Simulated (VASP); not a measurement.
Given:

```
MgF2
1.0
    3.03568     0.00000     0.00000
    0.00000     6.51052     0.00000
    0.00000     0.00000    24.71263
F Mg
12 6
Direct
  0.00000   0.50000   0.31800
  0.00000   0.00000   0.44787
  0.50000   0.80940   0.36755
  0.50000   0.19060   0.36755
  0.00000   0.50000   0.42097
  0.00000   0.50000   0.57903
  0.50000   0.30211   0.50000
  0.50000   0.69789   0.50000
  0.00000   0.00000   0.55213
  0.50000   0.80940   0.63245
  0.50000   0.19060   0.63245
  0.00000   0.50000   0.68200
  0.00000   0.00000   0.37016
  0.50000   0.50000   0.36548
  0.00000   0.50000   0.50000
  0.50000   0.00000   0.50000
  0.00000   0.00000   0.62984
  0.50000   0.50000   0.63452
```

Method: r2SCAN meta-GGA, VASP's PBE PAW potentials (set 64) (plane waves; VASP). Numerical set-up: PREC = Normal, LREAL = Auto, EDIFF = 1E-5, 450 eV cut-off, 7×3×1 Γ-centred mesh, Gaussian smearing of 0.050 eV, potentials F Mg.

The cell is held fixed. At this cut-off the stress carries a Pulay error, which doesn't act on the ions' relaxation.

**Question.** The ions are relaxed. What does this cell relax into?

**Answer.** 
```
MgF2
1.0
    3.03568     0.00000     0.00000
    0.00000     6.51052     0.00000
    0.00000     0.00000    24.71263
F Mg
12 6
Cartesian
  0.00000   3.25526   7.80864
  0.00000   0.00000  11.07994
  1.51784   5.28416   8.97391
  1.51784   1.22636   8.97391
  0.00000   3.25526  10.36458
  0.00000   3.25526  14.34806
  1.51784   1.95762  12.35632
  1.51784   4.55290  12.35632
  3.03568   0.00000  13.63269
  1.51784   5.28416  15.73873
  1.51784   1.22636  15.73873
  3.03568   3.25526  16.90400
  0.00000   0.00000   9.16244
  1.51784   3.25526   8.94461
  0.00000   3.25526  12.35632
  1.51784   0.00000  12.35632
  0.00000   0.00000  15.55019
  1.51784   3.25526  15.76803
```

**Question.** How much energy does the relaxation gain?

**Answer.** The energy (σ→0) changes by -8.1 meV/atom, in 23 ionic steps.

```json
[
 {"step": "1", "E(σ→0) (eV)": "-129.4454", "max force (eV/Å)": "0.550", "pressure (GPa)": "-0.62", "volume (Å³)": "488.42"},
 {"step": "2", "E(σ→0) (eV)": "-129.5387", "max force (eV/Å)": "0.240", "pressure (GPa)": "-0.97", "volume (Å³)": "488.42"},
 {"step": "3", "E(σ→0) (eV)": "-129.5443", "max force (eV/Å)": "0.198", "pressure (GPa)": "-0.95", "volume (Å³)": "488.42"},
 {"step": "4", "E(σ→0) (eV)": "-129.5523", "max force (eV/Å)": "0.192", "pressure (GPa)": "-0.91", "volume (Å³)": "488.42"},
 {"step": "5", "E(σ→0) (eV)": "-129.5584", "max force (eV/Å)": "0.182", "pressure (GPa)": "-0.84", "volume (Å³)": "488.42"},
 {"step": "6", "E(σ→0) (eV)": "-129.5592", "max force (eV/Å)": "0.183", "pressure (GPa)": "-0.82", "volume (Å³)": "488.42"},
 {"step": "7", "E(σ→0) (eV)": "-129.5642", "max force (eV/Å)": "0.128", "pressure (GPa)": "-0.84", "volume (Å³)": "488.42"},
 {"step": "8", "E(σ→0) (eV)": "-129.5648", "max force (eV/Å)": "0.122", "pressure (GPa)": "-0.84", "volume (Å³)": "488.42"},
 {"step": "9", "E(σ→0) (eV)": "-129.5670", "max force (eV/Å)": "0.090", "pressure (GPa)": "-0.90", "volume (Å³)": "488.42"},
 {"step": "10", "E(σ→0) (eV)": "-129.5701", "max force (eV/Å)": "0.200", "pressure (GPa)": "-1.08", "volume (Å³)": "488.42"},
 {"step": "11", "E(σ→0) (eV)": "-129.5714", "max force (eV/Å)": "0.202", "pressure (GPa)": "-1.10", "volume (Å³)": "488.42"},
 {"step": "12", "E(σ→0) (eV)": "-129.5745", "max force (eV/Å)": "0.209", "pressure (GPa)": "-1.16", "volume (Å³)": "488.42"},
 {"step": "13", "E(σ→0) (eV)": "-129.5776", "max force (eV/Å)": "0.219", "pressure (GPa)": "-1.26", "volume (Å³)": "488.42"},
 {"step": "14", "E(σ→0) (eV)": "-129.5827", "max force (eV/Å)": "0.163", "pressure (GPa)": "-1.25", "volume (Å³)": "488.42"},
 {"step": "15", "E(σ→0) (eV)": "-129.5880", "max force (eV/Å)": "0.108", "pressure (GPa)": "-1.24", "volume (Å³)": "488.42"},
 {"step": "16", "E(σ→0) (eV)": "-129.5871", "max force (eV/Å)": "0.165", "pressure (GPa)": "-1.21", "volume (Å³)": "488.42"},
 {"step": "17", "E(σ→0) (eV)": "-129.5896", "max force (eV/Å)": "0.093", "pressure (GPa)": "-1.22", "volume (Å³)": "488.42"},
 {"step": "18", "E(σ→0) (eV)": "-129.5905", "max force (eV/Å)": "0.045", "pressure (GPa)": "-1.24", "volume (Å³)": "488.42"},
 {"step": "19", "E(σ→0) (eV)": "-129.5909", "max force (eV/Å)": "0.043", "pressure (GPa)": "-1.25", "volume (Å³)": "488.42"},
 {"step": "20", "E(σ→0) (eV)": "-129.5909", "max force (eV/Å)": "0.038", "pressure (GPa)": "-1.25", "volume (Å³)": "488.42"},
 {"step": "21", "E(σ→0) (eV)": "-129.5912", "max force (eV/Å)": "0.031", "pressure (GPa)": "-1.26", "volume (Å³)": "488.42"},
 {"step": "22", "E(σ→0) (eV)": "-129.5918", "max force (eV/Å)": "0.048", "pressure (GPa)": "-1.30", "volume (Å³)": "488.42"},
 {"step": "23", "E(σ→0) (eV)": "-129.5920", "max force (eV/Å)": "0.023", "pressure (GPa)": "-1.31", "volume (Å³)": "488.42"}
]
```

The cell is a thin slab with vacuum, built from MgF2 (rutile): (110) face.
